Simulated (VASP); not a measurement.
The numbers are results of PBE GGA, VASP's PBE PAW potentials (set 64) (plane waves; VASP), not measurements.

VASP input:

POSCAR:
```
AlB2
1.0
  1.5031607221  -2.6035502789   0.0000000000
  1.5031607221   2.6035502789   0.0000000000
  0.0000000000   0.0000000000   3.2922172012
Al B
1 2
Cart
  3.0063214442   0.0000000000   3.2922172012
  1.5031607221   0.8678518287   1.6461086006
  1.5031607221  -0.8678518287   1.6461086006
```

### INCAR
```
SYSTEM = AlB2
PREC = Accurate; ENCUT = 620; LREAL = F
LASPH = T
EDIFF = 1E-6; NELM = 100; ALGO = Normal
ISMEAR = 1; SIGMA = 0.1
GGA = PE
IBRION = 2; NSW = 40; ISIF = 3
EDIFFG = -0.02
LWAVE = F; LCHARG = F
```

**KPOINTS**
```
Automatic mesh
0
G
  12 12 9
0 0 0
```

POTCAR, in this order: Al B (PBE.64 set). Program: vasp_std.

Output of the run:

OSZICAR:
```
       N       E                     dE             d eps       ncg     rms          rms(c)
DAV:   1     0.103739635990E+02    0.10374E+02   -0.43924E+03  1544   0.103E+03
DAV:   2    -0.184119136496E+02   -0.28786E+02   -0.27459E+02  2160   0.136E+02
DAV:   3    -0.188456944518E+02   -0.43378E+00   -0.43124E+00  2056   0.190E+01
DAV:   4    -0.188467451845E+02   -0.10507E-02   -0.10542E-02  2304   0.795E-01
DAV:   5    -0.188467476105E+02   -0.24260E-05   -0.24262E-05  2144   0.212E-02    0.548E+00
DAV:   6    -0.174874247756E+02    0.13593E+01   -0.29942E+00  1792   0.102E+01    0.258E+00
DAV:   7    -0.172857895820E+02    0.20164E+00   -0.10510E+00  2016   0.601E+00    0.884E-01
DAV:   8    -0.172841706769E+02    0.16189E-02   -0.31426E-02  1712   0.164E+00    0.244E-01
DAV:   9    -0.172828517802E+02    0.13189E-02   -0.77022E-03  1872   0.522E-01    0.674E-02
DAV:  10    -0.172828510251E+02    0.75514E-06   -0.11921E-04  2088   0.110E-01    0.325E-02
DAV:  11    -0.172828503085E+02    0.71654E-06   -0.11867E-05  2032   0.262E-02    0.366E-03
DAV:  12    -0.172828501735E+02    0.13504E-06   -0.18640E-07  1280   0.426E-03
   1 F= -.17282850E+02 E0= -.17282605E+02  d E =-.172829E+02
```

File OUTCAR:
```
------------------------ aborting loop because EDIFF is reached ----------------------------------------
  FORCE on cell =-STRESS in cart. coord.  units (eV):
  Direction    XX          YY          ZZ          XY          YZ          ZX
  --------------------------------------------------------------------------------------
  Total        0.0383635      0.0383635     -0.0293855     -0.0000000     -0.0000000      0.0000000
  in kB        2.3852805      2.3852797     -1.8270655     -0.0000000     -0.0000000      0.0000000
  external PRESSURE =       0.9811649 kB  Pullay stress =       0.0000000 kB
  volume of cell :       25.77
      direct lattice vectors                 reciprocal lattice vectors
     1.503160722 -2.603550279  0.000000000     0.332632428 -0.192045456  0.000000000
     1.503160722  2.603550279  0.000000000     0.332632428  0.192045456  0.000000000
     0.000000000  0.000000000  3.292217201     0.000000000  0.000000000  0.303746666
 POSITION                                       TOTAL-FORCE (eV/Angst)
 -----------------------------------------------------------------------------------
      0.00000      0.00000      0.00000         0.000000     -0.000000      0.000000
      1.50316      0.86785      1.64611        -0.000000      0.000000      0.000000
      1.50316     -0.86785      1.64611         0.000000     -0.000000      0.000000
 -----------------------------------------------------------------------------------
    total drift:                                0.000000     -0.000000      0.000000
  FREE ENERGIE OF THE ION-ELECTRON SYSTEM (eV)
  ---------------------------------------------------
  free  energy   TOTEN  =       -17.2828501735 eV

  energy  without entropy=      -17.2821150750  energy(sigma->0) =      -17.28260514

 reached required accuracy - stopping structural energy minimisation
```
(Selected blocks of OUTCAR.)

The compound is AlB2 in the AlB2 type structure. It was relaxed first. The electron count is odd and the run is not spin-polarised, which forces a metal.
